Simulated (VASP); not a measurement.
Output of a VASP run:

**OSZICAR**
```
       N       E                     dE             d eps       ncg     rms          rms(c)
DAV:   1     0.240370190737E+02    0.24037E+02   -0.36682E+03   264   0.807E+02
DAV:   2    -0.672385216110E+01   -0.30761E+02   -0.29316E+02   328   0.973E+01
DAV:   3    -0.779619292524E+01   -0.10723E+01   -0.10723E+01   312   0.258E+01
DAV:   4    -0.779934762450E+01   -0.31547E-02   -0.31547E-02   368   0.158E+00
DAV:   5    -0.779935616215E+01   -0.85376E-05   -0.85376E-05   328   0.654E-02    0.294E+00
DAV:   6    -0.753065179587E+01    0.26870E+00   -0.57155E-01   272   0.352E+00    0.186E+00
DAV:   7    -0.748634701766E+01    0.44305E-01   -0.23697E-01   344   0.242E+00    0.935E-01
DAV:   8    -0.748578671222E+01    0.56031E-03   -0.96396E-03   264   0.726E-01    0.216E-01
DAV:   9    -0.748574713312E+01    0.39579E-04   -0.13568E-04   376   0.881E-02    0.128E-01
DAV:  10    -0.748576764504E+01   -0.20512E-04   -0.17559E-04   328   0.741E-02    0.283E-02
DAV:  11    -0.748576186938E+01    0.57757E-05   -0.25322E-05   296   0.248E-02    0.103E-02
DAV:  12    -0.748576199999E+01   -0.13061E-06   -0.22158E-06   256   0.880E-03
   1 F= -.74857620E+01 E0= -.74857620E+01  d E =-.765810E-18
```

**OUTCAR**
```
------------------------ aborting loop because EDIFF is reached ----------------------------------------
  FORCE on cell =-STRESS in cart. coord.  units (eV):
  Direction    XX          YY          ZZ          XY          YZ          ZX
  --------------------------------------------------------------------------------------
  Total        0.0118787      0.0118787      0.0118787     -0.0000000     -0.0000000      0.0000000
  in kB        0.4565155      0.4565155      0.4565155     -0.0000000     -0.0000000      0.0000000
  external PRESSURE =       0.4565155 kB  Pullay stress =       0.0000000 kB
  volume of cell :       41.69
      direct lattice vectors                 reciprocal lattice vectors
     0.000000000  2.752104135  2.752104135    -0.181679172  0.181679172  0.181679172
     2.752104135  0.000000000  2.752104135     0.181679172 -0.181679172  0.181679172
     2.752104135  2.752104135  0.000000000     0.181679172  0.181679172 -0.181679172
 POSITION                                       TOTAL-FORCE (eV/Angst)
 -----------------------------------------------------------------------------------
      0.00000      0.00000      0.00000        -0.000000     -0.000000     -0.000000
      2.75210      2.75210      2.75210         0.000000      0.000000      0.000000
 -----------------------------------------------------------------------------------
    total drift:                               -0.000000     -0.000000      0.000000
  FREE ENERGIE OF THE ION-ELECTRON SYSTEM (eV)
  ---------------------------------------------------
  free  energy   TOTEN  =        -7.4857620000 eV

  energy  without entropy=       -7.4857620000  energy(sigma->0) =       -7.48576200
```
(Selected blocks of OUTCAR.)

File POSCAR:
```
MgSe
1
    0.0000000000     2.7521041348     2.7521041348
    2.7521041348     0.0000000000     2.7521041348
    2.7521041348     2.7521041348     0.0000000000
Mg Se
1 1
Direct
  0.0000000000   0.0000000000   0.0000000000
  0.5000000000   0.5000000000   0.5000000000
```

Write an INCAR and KPOINTS that could have produced this output.

This is not unique; one that fits is the input of the run itself, PBE GGA, plane waves, VASP's PBE PAW potentials (set 64).

**INCAR**
```
ALGO = Normal
EDIFF = 1E-6
ENCUT = 520
GGA = PE
ISMEAR = 0
LASPH = .TRUE.
LCHARG = .FALSE.
LMAXMIX = 4
LREAL = .FALSE.
LWAVE = .TRUE.
NELM = 100
PREC = Accurate
SIGMA = 0.05
SYSTEM = MgSe
```

File KPOINTS:
```
Automatic mesh
0
Gamma
6 6 6
0 0 0
```

POTCAR, in this order: Mg Se (PBE.64 set). Program: vasp_std.

The compound is MgSe in the rock salt structure. It was relaxed first.
